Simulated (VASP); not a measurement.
Si₂N₂O (space group Cmc2_1): the band gap from VASP (plane waves, PAW) at several levels of theory. Gaps are without spin-orbit coupling. Each level names its cell: its own relaxed one, PBE's, or the starting one. A gap is the smallest over the k-mesh and a band path; hybrids may have named points in place of the path, and GW has the mesh alone.

```csv
level,band gap (eV)
LDA (own cell),4.97
PBEsol (own cell),4.92
```

The cell of the LDA (own cell) run:

```cif
data_N8O4Si8
_chemical_formula_sum 'Si8 N8 O4'
_space_group_name_H-M_alt 'Cmc21'
_space_group_IT_number 36
_space_group_name_Hall 'C 2c -2'
_cell_length_a 8.87171
_cell_length_b 5.48781
_cell_length_c 4.83909
_cell_angle_alpha 90.000
_cell_angle_beta 90.000
_cell_angle_gamma 90.000
loop_
_atom_site_label
_atom_site_type_symbol
_atom_site_symmetry_multiplicity
_atom_site_Wyckoff_symbol
_atom_site_fract_x
_atom_site_fract_y
_atom_site_fract_z
_atom_site_occupancy
Si1 Si 8 b 0.17711 0.15051 0.27075 1
N1 N 8 b 0.28064 0.37649 0.11526 1
O1 O 4 a 0.00000 0.20856 0.22071 1
```
(The calculation used a cell of 10 atoms; values per cell refer to that cell.)

Only levels that ran to the end are used. Left out are those held back, those with too coarse a band path, GW runs whose mesh misses a band edge, hybrids' fits of cells that aren't cubic and levels without matching references; a question may draw on a part of the rest.

The structure comes from a computed database's Si2N2O entry (Cmc2_1).
